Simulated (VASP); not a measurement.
# GeH₄: convergence, molecular dynamics at constant energy

GeH₄, molecule in box, 5 atoms in the cell. PBE, molecular dynamics; PAW potentials Ge_d, H (PBE set). VASP 6.6.1.

Wanted: spread of the conserved energy within 1 meV/atom.

Ensemble: NVE; Temperature set (K): 300; Hydrogen mass (amu): natural.

POSCAR:
```
GeH4
1.0
   12.0000000000      0.0000000000      0.0000000000
    0.0000000000     12.0000000000      0.0000000000
    0.0000000000      0.0000000000     12.0000000000
Ge H
1 4
Direct
    0.5048708300      0.4726291700      0.5210166700
    0.6005375000      0.4095958300      0.5777333300
    0.4016291700      0.4701208300      0.5963666700
    0.4774291700      0.4168625000      0.4093000000
    0.5398458300      0.5939041700      0.5006750000
```

## Time step (fs)

| Time step (fs) | Spread of the conserved energy (meV/atom) | Time (s) |
|---|---|---|
| 3 | 1.6 | 40 |
| 2 | 0.6 | 47 |
| 1.5 | 0.4 | 54 |
| 1 | 0.2 | 57 |
| 0.75 | 0.1 | 66 |
| 0.5 | 0.0 | 120 |
| 0.25 (reference) | 0.0 | 175 |

Chosen: 2, the loosest value from which every tighter one stays within the tolerance.

## All choices together

| Input | Spread of the conserved energy (meV/atom) | Time (s) |
|---|---|---|
| chosen settings | 0.6 | 47 |
| reference settings throughout | 0.0 | 175 |

The tolerance is met.

## The input

INCAR:
```
SYSTEM = GeH4
GGA = PE ; PREC = Normal
ENCUT = 310 ; EDIFF = 1E-6
NELMIN = 4 ; NELM = 60
ALGO = Normal ; LREAL = Auto
LASPH = .True. ; ISMEAR = 0
SIGMA = 0.05 ; ISYM = 0
LWAVE = .False. ; LCHARG = .False.
IBRION = 0 ; NSW = 20
POTIM = 2.0 ; TEBEG = 300
MDALGO = 1 ; ANDERSEN_PROB = 0.0
ISIF = 0 ; RANDOM_SEED = 455627 0 0
NCORE = 4
```

KPOINTS:
```
k-points
0
Gamma
  1 1 1
```

Commands:
```
cat potpaw_PBE.64/Ge_d/POTCAR potpaw_PBE.64/H/POTCAR > POTCAR
mpirun -np 4 vasp_gam > vasp.out
```

Limits: 40 fs of 5 atoms are too short for converged averages.

The chosen input took VASP 6.6.1 47 s on 4 cores (Intel Xeon 6975P-C (Granite Rapids)), a shared host.

## An input that fails: time step far too long

It runs to its end, but against the starting run it is off by 48.4 meV/atom in the spread of the conserved energy.

Changed tags against the starting input:
```
- NSW = 80
- POTIM = 0.5
+ NSW = 20
+ POTIM = 5
```
